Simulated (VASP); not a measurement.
Collinear spin orders of MnF₂ (rutile), each at the geometry relaxed in the ferromagnetic state (one order's cell is shown).

Given:

```yaml
crystal:
  lattice:
    - [4.87226, 0.00000, 0.00000]
    - [0.00000, 4.87226, 0.00000]
    - [0.00000, 0.00000, 3.31195]
  atoms:
    - { symbol: Mn, position: [0.00000, 0.00000, 0.00000], spin: 4.6 }
    - { symbol: Mn, position: [0.50000, 0.50000, 0.50000], spin: 4.6 }
    - { symbol: F, position: [0.30499, 0.30499, 0.00000] }
    - { symbol: F, position: [0.80499, 0.19501, 0.50000] }
    - { symbol: F, position: [0.19501, 0.80499, 0.50000] }
    - { symbol: F, position: [0.69501, 0.69501, 0.00000] }
```

These are r2SCAN meta-GGA, VASP's PBE PAW potentials (set 64) (plane waves; VASP) values and carry that method's errors. Numerical set-up: 520 eV cut-off, 6×6×8 Γ-centred mesh, Gaussian smearing of 0.050 eV, potentials Mn_pv F.

### Question
Which of these orders lies lowest, and by how much: moments of sites 2 reversed; ferromagnetic?

### Answer
The order «moments of sites 2 reversed» lies lowest, by 10.4 meV/atom.
```csv
order,energy over the lowest (meV/atom),largest site moment (μB)
moments of sites 2 reversed,0.0,4.61
ferromagnetic,10.4,4.64
```

The compound is MnF2 in the rutile structure. It was relaxed first.
